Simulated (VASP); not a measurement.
Take PdIn (CsCl type), from the solid elements, with no thermal terms, in VASP with PAW potentials, and its formation energy.

Question: One run gives -0.529 eV/atom. Which level is it?
A) PBE
B) PBEsol
C) r2SCAN

Answer: B, PBEsol.  The others give -0.562 (r2SCAN), -0.486 (PBE).

Only levels that ran to the end are used. Left out are those held back, those with too coarse a band path, GW runs whose mesh misses a band edge, hybrids' fits of cells that aren't cubic and levels without matching references; a question may draw on a part of the rest.
